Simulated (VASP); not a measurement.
ZnS (zinc blende): the LDA highest Γ mode (no LO-TO splitting) against the volume, with the cell scaled uniformly; LDA's own equilibrium is at 18.594 Å³/atom. VASP (PAW), 400 eV cut-off, 10×10×10 Γ-centred mesh, Gaussian smearing of 0.010 eV, potentials Zn S.  Fit ln ω as a straight line in ln V.

```json
[
 {"V (Å³/atom)": "16.363", "ln(ω/cm⁻¹)": "5.8868"},
 {"V (Å³/atom)": "16.921", "ln(ω/cm⁻¹)": "5.8334"},
 {"V (Å³/atom)": "17.478", "ln(ω/cm⁻¹)": "5.7816"},
 {"V (Å³/atom)": "18.036", "ln(ω/cm⁻¹)": "5.7278"},
 {"V (Å³/atom)": "18.594", "ln(ω/cm⁻¹)": "5.6746"},
 {"V (Å³/atom)": "19.152", "ln(ω/cm⁻¹)": "5.6250"}
]
```

Problem. Fit the rows as the text says and predict the value at 19.71.

Solution. The slope is -1.67, a mode Grüneisen parameter of 1.67. The line misses the rows by up to 0.0027 and gives 5.5783 at 19.71. The run gave 5.5713, -0.0070 from the line.

Left out are failed runs and those whose mesh is unfit for this quantity.

The compound is ZnS in the zinc blende structure.
